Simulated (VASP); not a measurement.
## How precision settings and SCF solver change a VASP run on Pt

Aim: find what the precision settings and SCF solver change for Pt, and what they cost. The series runs use LDA. The precision settings tried: PREC = Low; PREC = Medium; PREC = Normal; PREC = Single; PREC = Accurate; LREAL = Auto; ADDGRID = .TRUE.; LASPH = .FALSE.. The SCF solver tried: ALGO = Normal; ALGO = Fast; ALGO = VeryFast; ALGO = All; ALGO = Damped; AMIX = 0.1, BMIX = 0.01; AMIX = 0.8; IMIX = 1, AMIX = 0.2. The start is a cell from a database of measured crystal structures.

Method: LDA; plane waves and PAW (Pt), in VASP 6.6.1.

## (1) The structure

Symmetry: Fm-3m, No. 225, cubic system. The conventional cell has a = 3.922 Å, b = 3.922 Å, c = 3.922 Å, α = 90.00°, β = 90.00°, γ = 90.00°. Nearest to Pt lie 12 Pt at 2.77 Å.

## (2) Precision settings: PREC = Low

PREC sets the FFT grids, and LREAL, ADDGRID and LASPH trade speed for accuracy. LDA, the lowest rung, knows the local density alone.

INCAR

```
SYSTEM = Pt
PREC = Low
ENCUT = 400
EDIFF = 1E-06
NELM = 100
ISMEAR = -1
SIGMA = 0.05
LREAL = .FALSE.
ALGO = Normal
GGA = CA
NBANDS = 11
LASPH = .TRUE.
LORBIT = 11
LWAVE = .FALSE.
LCHARG = .FALSE.
KPAR = 2
ISIF = 2
```

POSCAR

```
Pt
1.0
    0.0000000000      1.9609000000      1.9609000000
    1.9609000000      0.0000000000      1.9609000000
    1.9609000000      1.9609000000      0.0000000000
Pt
1
Direct
    0.0000000000      0.0000000000      0.0000000000
```

KPOINTS

```
Automatic mesh
0
Gamma
8 8 8
0 0 0
```

Potentials, in the order of the species: Pt (PBE family, release 64).

Launch:

```console
$ mpirun -np 2 vasp_std
```

What it wrote:

```text
[banner, memory and clock lines left out]
running    2 mpi-ranks, on    1 nodes
 distrk:  each k-point on    1 cores,    2 groups
 distr:  one band on    1 cores,    1 groups

 POSCAR found type information on POSCAR Pt
 POSCAR found :  1 types and       1 ions
|                                                                             |
|               ----> ADVICE to this user running VASP <----                  |
|                                                                             |
|     You enforced a specific xc type in the INCAR file but a different       |
|     [... a line on the potential file left out ...]
|     I HOPE YOU KNOW WHAT YOU ARE DOING!                                     |
|                                                                             |

 LDA part: xc-table for (Slater(with rela. corr.)+CA(PZ))
 , standard interpolation
 POSCAR, INCAR and KPOINTS ok, starting setup
 FFT: planning ... GRIDC
 FFT: planning ... GRID_SOFT
 FFT: planning ... GRID
 WAVECAR not read
 entering main loop
       N       E                     dE             d eps       ncg     rms          rms(c)
DAV:   1     0.278744566022E+02    0.27874E+02   -0.44779E+03   710   0.662E+02
DAV:   2    -0.762984900143E+01   -0.35504E+02   -0.34206E+02   743   0.153E+02
DAV:   3    -0.808578340383E+01   -0.45593E+00   -0.45415E+00   733   0.157E+01
DAV:   4    -0.808764651397E+01   -0.18631E-02   -0.18630E-02   743   0.122E+00
DAV:   5    -0.808766100037E+01   -0.14486E-04   -0.14486E-04   743   0.956E-02    0.137E+01
DAV:   6    -0.758291078743E+01    0.50475E+00   -0.11588E+00   689   0.857E+00    0.650E+00
DAV:   7    -0.752866919168E+01    0.54242E-01   -0.18535E-01   746   0.332E+00    0.244E+00
DAV:   8    -0.752409595258E+01    0.45732E-02   -0.60351E-03   683   0.724E-01    0.884E-01
DAV:   9    -0.752352720289E+01    0.56875E-03   -0.21548E-04   704   0.140E-01    0.328E-02
DAV:  10    -0.752353065403E+01   -0.34511E-05   -0.29301E-06   784   0.123E-02    0.919E-03
DAV:  11    -0.752353100109E+01   -0.34705E-06   -0.98974E-08   412   0.242E-03
   1 F= -.75235310E+01 E0= -.75162140E+01  d E =-.146341E-01
```

Run time: 2.2 s. Hardware: 2 MPI ranks of AMD EPYC 7R43, shared host; peak memory 0.13 GiB.

The logs omit lines about the potential files and the build; timing stands in the text.

Parts of OUTCAR (step 2):

```text
ion  position               nearest neighbor table
   1  0.000  0.000  0.000-

  LATTYP: Found a face centered cubic cell.
 ALAT       =     3.9218000000

 Subroutine GETGRP returns: Found 48 space group operations
 (whereof 48 operations were pure point group operations)

The static configuration has the point symmetry O_h .

 Found     29 irreducible k-points:

   k-points           NKPTS =     29   k-points in BZ     NKDIM =     29   number of bands    NBANDS=     11

   dimension x,y,z NGX =    14 NGY =   14 NGZ =   14
   dimension x,y,z NGXF=    14 NGYF=   14 NGZF=   14

   ENCUT  =  400.0 eV  29.40 Ry    5.42 a.u.   4.52  4.52  4.52*2*pi/ulx,y,z

   NELECT =      10.0000    total number of electrons

 k-points in reciprocal lattice and weights: Automatic mesh
   0.00000000  0.00000000  0.00000000       0.002
   0.12500000  0.00000000  0.00000000       0.016
   0.25000000  0.00000000  0.00000000       0.016
   0.37500000  0.00000000  0.00000000       0.016
   0.50000000  0.00000000  0.00000000       0.008
   0.12500000  0.12500000  0.00000000       0.012
   0.25000000  0.12500000  0.00000000       0.047
   0.37500000  0.12500000  0.00000000       0.047
   0.50000000  0.12500000  0.00000000       0.047
[...]
-0.37500000  0.50000000  0.12500000       0.023
  -0.25000000  0.50000000  0.25000000       0.012

 average (electrostatic) potential at core
       1 -62.9288

 E-fermi :  10.9313

 k-point     1 :       0.0000    0.0000    0.0000
  band No.  band energies     occupation
    ...
      2       7.1406      2.00000
      3       7.1406      2.00000
      4       7.1406      2.00000
      5       9.3374      2.00000
      6       9.3374      2.00000
      7      25.6846      0.00000
      8      30.6036      0.00000
      9      30.6036      0.00000
     10      30.6037      0.00000
     11      35.9854      0.00000

 k-point     2 :       0.1250    0.0000    0.0000
  band No.  band energies     occupation
    ...
      2       6.8981      2.00000
      3       7.3620      2.00000
      4       7.3620      2.00000
      5       9.2350      2.00000
      6       9.2351      2.00000
      7      26.5802      0.00000
      8      28.1466      0.00000
      9      31.5446      0.00000
     10      31.5446      0.00000
     11      37.2264      0.00000

 k-point     3 :       0.2500    0.0000    0.0000
  band No.  band energies     occupation
    ...
      2       6.7953      2.00000
      3       7.5231      2.00000
      4       7.5232      2.00000
      5       9.5096      2.00000
      6       9.5097      2.00000
      7      24.2926      0.00000
      8      27.4219      0.00000
      9      33.6244      0.00000
     10      33.6244      0.00000
     11      34.5120      0.00000

  Total       -0.4796975     -0.4796975     -0.4796975      0.0000000      0.0000000      0.0000000
  in kB      -50.9661361    -50.9661361    -50.9661361      0.0000000      0.0000000      0.0000000
  external PRESSURE =     -50.9661361 kB  Pullay stress =       0.0000000 kB

  energy-cutoff  :      400.00
  volume of cell :       15.08
      direct lattice vectors                 reciprocal lattice vectors
     0.000000000  1.960900000  1.960900000    -0.254984956  0.254984956  0.254984956
     1.960900000  0.000000000  1.960900000     0.254984956 -0.254984956  0.254984956
     1.960900000  1.960900000  0.000000000     0.254984956  0.254984956 -0.254984956

 POSITION                                       TOTAL-FORCE (eV/Angst)
 -----------------------------------------------------------------------------------
      0.00000      0.00000      0.00000         0.000000      0.000000      0.000000
 -----------------------------------------------------------------------------------
    total drift:                                0.000000     -0.000000      0.000000

  FREE ENERGIE OF THE ION-ELECTRON SYSTEM (eV)
  ---------------------------------------------------
  free  energy   TOTEN  =        -7.5235310011 eV

  energy  without entropy=       -7.5088969000  energy(sigma->0) =       -7.51621395

 total charge
# of ion       s       p       d       tot
------------------------------------------
    1        0.639   0.620   8.027   9.286

[... 3 further parts left out ...]
```

The k-mesh is coarse for a metal. The PAW data sets were made with PBE, though LDA sets exist; this is a small mismatch.

Numbers from this step:

```
SCF cycles              : 11
electrons               : 10
bands                   : 11
irreducible k-points    : 29
symmetry operations     : 48
free energy (TOTEN)     : -7.524 eV
energy at zero smearing : -7.516 eV
Fermi energy            : 10.93 eV
pressure                : -5.097 GPa
metallic                : yes
```

The series starts at -7.5162 eV an atom and -5.10 GPa, after 11 cycles in 2.2 s.

## (3) Precision settings: PREC = Medium

INCAR: that of step 2 with these lines changed.

```diff
@@ -1,3 +1,3 @@
 SYSTEM = Pt
-PREC = Low
+PREC = Medium
 ENCUT = 400
```

POSCAR is that of step 2.

KPOINTS is that of step 2.

Launch:

```console
$ mpirun -np 2 vasp_std
```

What it wrote:

```text
[banner, memory and clock lines left out]
running    2 mpi-ranks, on    1 nodes
[...]
[... a notice as in an earlier step ...]

 LDA part: xc-table for (Slater(with rela. corr.)+CA(PZ))
 , standard interpolation
 POSCAR, INCAR and KPOINTS ok, starting setup
[...]
entering main loop
       N       E                     dE             d eps       ncg     rms          rms(c)
DAV:   1     0.278751368685E+02    0.27875E+02   -0.44779E+03   710   0.662E+02
DAV:   2    -0.762917748003E+01   -0.35504E+02   -0.34206E+02   743   0.153E+02
DAV:   3    -0.808511371369E+01   -0.45594E+00   -0.45415E+00   733   0.157E+01
DAV:   4    -0.808697684375E+01   -0.18631E-02   -0.18630E-02   743   0.122E+00
[...]
DAV:   9    -0.752280038485E+01    0.56899E-03   -0.21555E-04   707   0.140E-01    0.328E-02
DAV:  10    -0.752280383641E+01   -0.34516E-05   -0.29307E-06   781   0.123E-02    0.919E-03
DAV:  11    -0.752280418375E+01   -0.34734E-06   -0.98992E-08   409   0.242E-03
   1 F= -.75228042E+01 E0= -.75154880E+01  d E =-.146323E-01
```

Elapsed: 2.4 s, on 2 MPI ranks; peak memory 0.13 GiB.

From OUTCAR (step 3):

```text
  Total       -0.4786720     -0.4786720     -0.4786720     -0.0000000     -0.0000000      0.0000000
  in kB      -50.8571816    -50.8571816    -50.8571816     -0.0000000     -0.0000000      0.0000000
  external PRESSURE =     -50.8571816 kB  Pullay stress =       0.0000000 kB

 POSITION                                       TOTAL-FORCE (eV/Angst)
 -----------------------------------------------------------------------------------
      0.00000      0.00000      0.00000         0.000000     -0.000000      0.000000
 -----------------------------------------------------------------------------------
    total drift:                               -0.000000     -0.000000      0.000000

  FREE ENERGIE OF THE ION-ELECTRON SYSTEM (eV)
  ---------------------------------------------------
  free  energy   TOTEN  =        -7.5228041837 eV

  energy  without entropy=       -7.5081718497  energy(sigma->0) =       -7.51548802

[... 2 parts as in an earlier step ...]

[... 1 further part left out ...]
[key lines of the parts left out:]
E-fermi :  10.9314
```

Against the first of the series the energy moves by +0.73 meV an atom and the pressure by +0.01 GPa, after 11 cycles in 2.4 s.

## (4) Precision settings: PREC = Normal

INCAR: that of step 3 with these lines changed.

```diff
@@ -1,3 +1,3 @@
 SYSTEM = Pt
-PREC = Medium
+PREC = Normal
 ENCUT = 400
```

POSCAR is that of step 3.

KPOINTS is that of step 3.

Launch:

```console
$ mpirun -np 2 vasp_std
```

What it wrote:

```text
[... set-up lines as in an earlier step ...]
 entering main loop
       N       E                     dE             d eps       ncg     rms          rms(c)
DAV:   1     0.278752836703E+02    0.27875E+02   -0.44779E+03   710   0.662E+02
DAV:   2    -0.762903675235E+01   -0.35504E+02   -0.34206E+02   743   0.153E+02
DAV:   3    -0.808497344946E+01   -0.45594E+00   -0.45415E+00   733   0.157E+01
DAV:   4    -0.808683658312E+01   -0.18631E-02   -0.18630E-02   743   0.122E+00
[...]
DAV:   9    -0.752264296825E+01    0.56904E-03   -0.21556E-04   707   0.140E-01    0.328E-02
DAV:  10    -0.752264641827E+01   -0.34500E-05   -0.29308E-06   781   0.123E-02    0.919E-03
DAV:  11    -0.752264676694E+01   -0.34867E-06   -0.98999E-08   409   0.242E-03
   1 F= -.75226468E+01 E0= -.75153309E+01  d E =-.146318E-01
```

Elapsed: 2.2 s, on 2 MPI ranks; peak memory 0.14 GiB.

From OUTCAR (step 4):

```text
  Total       -0.4794620     -0.4794620     -0.4794620      0.0000000      0.0000000      0.0000000
  in kB      -50.9411147    -50.9411147    -50.9411147      0.0000000      0.0000000      0.0000000
  external PRESSURE =     -50.9411147 kB  Pullay stress =       0.0000000 kB

 POSITION                                       TOTAL-FORCE (eV/Angst)
 -----------------------------------------------------------------------------------
      0.00000      0.00000      0.00000         0.000000      0.000000     -0.000000
 -----------------------------------------------------------------------------------
    total drift:                               -0.000000     -0.000000      0.000000

  FREE ENERGIE OF THE ION-ELECTRON SYSTEM (eV)
  ---------------------------------------------------
  free  energy   TOTEN  =        -7.5226467669 eV

  energy  without entropy=       -7.5080149718  energy(sigma->0) =       -7.51533087

[... 2 parts as in an earlier step ...]

[... 1 further part left out ...]
[key lines of the parts left out:]
E-fermi :  10.9314
```

Against the first of the series the energy moves by +0.88 meV an atom while the pressure stays within 0.01 GPa, after 11 cycles in 2.2 s.

## (5) Precision settings: PREC = Single

INCAR: that of step 4 with these lines changed.

```diff
@@ -1,3 +1,3 @@
 SYSTEM = Pt
-PREC = Normal
+PREC = Single
 ENCUT = 400
```

POSCAR is that of step 4.

KPOINTS is that of step 4.

Launch:

```console
$ mpirun -np 2 vasp_std
```

What it wrote:

```text
[... set-up lines as in an earlier step ...]
 entering main loop
       N       E                     dE             d eps       ncg     rms          rms(c)
DAV:   1     0.278751219854E+02    0.27875E+02   -0.44780E+03   710   0.662E+02
DAV:   2    -0.762918935909E+01   -0.35504E+02   -0.34206E+02   743   0.153E+02
DAV:   3    -0.808512106086E+01   -0.45593E+00   -0.45414E+00   733   0.157E+01
DAV:   4    -0.808698416022E+01   -0.18631E-02   -0.18630E-02   743   0.122E+00
[...]
DAV:   9    -0.752280930775E+01    0.56897E-03   -0.21553E-04   707   0.140E-01    0.328E-02
DAV:  10    -0.752281275680E+01   -0.34490E-05   -0.29302E-06   781   0.123E-02    0.919E-03
DAV:  11    -0.752281310227E+01   -0.34547E-06   -0.98986E-08   409   0.242E-03
   1 F= -.75228131E+01 E0= -.75154969E+01  d E =-.146323E-01
```

The job ended after 2.8 s (2 MPI ranks; peak memory 0.14 GiB; 4.2 s of CPU time).

From OUTCAR (step 5):

```text
  Total       -0.4787133     -0.4787133     -0.4787133     -0.0000000      0.0000000     -0.0000000
  in kB      -50.8615672    -50.8615672    -50.8615672     -0.0000000      0.0000000     -0.0000000
  external PRESSURE =     -50.8615672 kB  Pullay stress =       0.0000000 kB

  FREE ENERGIE OF THE ION-ELECTRON SYSTEM (eV)
  ---------------------------------------------------
  free  energy   TOTEN  =        -7.5228131023 eV

  energy  without entropy=       -7.5081807699  energy(sigma->0) =       -7.51549694

[... 3 parts as in an earlier step ...]

[... 1 further part left out ...]
[key lines of the parts left out:]
E-fermi :  10.9314
```

Against the first of the series the energy moves by +0.72 meV an atom and the pressure by +0.01 GPa, after 11 cycles in 2.8 s.

## (6) Precision settings: PREC = Accurate

INCAR: that of step 5 with these lines changed.

```diff
@@ -1,3 +1,3 @@
 SYSTEM = Pt
-PREC = Single
+PREC = Accurate
 ENCUT = 400
```

POSCAR is that of step 5.

KPOINTS is that of step 5.

Launch:

```console
$ mpirun -np 2 vasp_std
```

What it wrote:

```text
[... set-up lines as in an earlier step ...]
 entering main loop
       N       E                     dE             d eps       ncg     rms          rms(c)
DAV:   1     0.278752716800E+02    0.27875E+02   -0.44780E+03   710   0.662E+02
DAV:   2    -0.762904618195E+01   -0.35504E+02   -0.34206E+02   743   0.153E+02
DAV:   3    -0.808497838765E+01   -0.45593E+00   -0.45414E+00   733   0.157E+01
DAV:   4    -0.808684149046E+01   -0.18631E-02   -0.18630E-02   743   0.122E+00
[...]
DAV:   9    -0.752265136508E+01    0.56901E-03   -0.21553E-04   707   0.140E-01    0.328E-02
DAV:  10    -0.752265481357E+01   -0.34485E-05   -0.29303E-06   781   0.123E-02    0.919E-03
DAV:  11    -0.752265516123E+01   -0.34766E-06   -0.98987E-08   409   0.242E-03
   1 F= -.75226552E+01 E0= -.75153393E+01  d E =-.146318E-01
```

It took 3.2 s on 2 MPI ranks; peak memory 0.16 GiB.

Parts of OUTCAR (step 6):

```text
  Total       -0.4795404     -0.4795404     -0.4795404     -0.0000000      0.0000000      0.0000000
  in kB      -50.9494468    -50.9494468    -50.9494468     -0.0000000      0.0000000      0.0000000
  external PRESSURE =     -50.9494468 kB  Pullay stress =       0.0000000 kB

  FREE ENERGIE OF THE ION-ELECTRON SYSTEM (eV)
  ---------------------------------------------------
  free  energy   TOTEN  =        -7.5226551612 eV

  energy  without entropy=       -7.5080233906  energy(sigma->0) =       -7.51533928

[... 3 parts as in an earlier step ...]

[... 1 further part left out ...]
[key lines of the parts left out:]
E-fermi :  10.9314
```

Against the first of the series the energy moves by +0.87 meV an atom while the pressure stays within 0.01 GPa, after 11 cycles in 3.2 s.

## (7) Precision settings: LREAL = Auto

INCAR: that of step 6 with these lines changed.

```diff
@@ -7,3 +7,3 @@
 SIGMA = 0.05
-LREAL = .FALSE.
+LREAL = Auto
 ALGO = Normal
```

POSCAR is that of step 6.

KPOINTS is that of step 6.

Launch:

```console
$ mpirun -np 2 vasp_std
```

What it wrote:

```text
[banner, memory and clock lines left out]
running    2 mpi-ranks, on    1 nodes
[...]
|                                                                             |
|               ----> ADVICE to this user running VASP <----                  |
|                                                                             |
|     You have a (more or less) 'small supercell' and for smaller cells       |
|     it is recommended to use the reciprocal-space projection scheme!        |
|     The real-space optimization is not efficient for small cells and it     |
|     is also less accurate ...                                               |
|     Therefore, set LREAL=.FALSE. in the INCAR file.                         |
|                                                                             |

 [... a notice as in an earlier step ...]

 LDA part: xc-table for (Slater(with rela. corr.)+CA(PZ))
 , standard interpolation
 POSCAR, INCAR and KPOINTS ok, starting setup
[...]
entering main loop
       N       E                     dE             d eps       ncg     rms          rms(c)
DAV:   1     0.278745713625E+02    0.27875E+02   -0.44780E+03   710   0.662E+02
DAV:   2    -0.762911721008E+01   -0.35504E+02   -0.34205E+02   743   0.153E+02
DAV:   3    -0.808504023338E+01   -0.45592E+00   -0.45413E+00   733   0.157E+01
DAV:   4    -0.808690324823E+01   -0.18630E-02   -0.18629E-02   743   0.122E+00
[...]
DAV:   9    -0.752276470995E+01    0.56896E-03   -0.21548E-04   707   0.140E-01    0.328E-02
DAV:  10    -0.752276815882E+01   -0.34489E-05   -0.29302E-06   781   0.123E-02    0.920E-03
DAV:  11    -0.752276850517E+01   -0.34636E-06   -0.98955E-08   412   0.242E-03
   1 F= -.75227685E+01 E0= -.75154524E+01  d E =-.146321E-01
```

It took 5 s on 2 MPI ranks; peak memory 0.17 GiB; 8.1 s of CPU time.

From OUTCAR (step 7):

```text
  Total       -0.4799221     -0.4799221     -0.4799221     -0.0000000      0.0000000     -0.0000000
  in kB      -50.9899978    -50.9899978    -50.9899978     -0.0000000      0.0000000     -0.0000000
  external PRESSURE =     -50.9899978 kB  Pullay stress =       0.0000000 kB

  FREE ENERGIE OF THE ION-ELECTRON SYSTEM (eV)
  ---------------------------------------------------
  free  energy   TOTEN  =        -7.5227685052 eV

  energy  without entropy=       -7.5081363893  energy(sigma->0) =       -7.51545245

[... 3 parts as in an earlier step ...]

[... 1 further part left out ...]
[key lines of the parts left out:]
E-fermi :  10.9314
```

Against PREC = Accurate, on which this run builds, the energy moves by -0.11 meV an atom while the pressure stays within 0.01 GPa, after 11 cycles in 5 s.

(Continued in part 2 of 3.)

[Lines on the potential files, build, host, timing and source positions are cut from VASP's logs without a mark.]

[Logs are printed without paths, hosts, clocks, repeated set-up lines and the standing remarks that a program may print on its own settings, such as how far it seeks lower states.]

[Hosts, paths, dates, database ids (printed as entryN), source tags and the programs' standing remarks are cut or masked in the printed files.]

[A measured line is paired with the nearest computed mode of its activity, which favours agreement.]

[In band tables of VASP the shares of atoms and orbitals are scaled to a sum of 1 inside the atoms' spheres.]
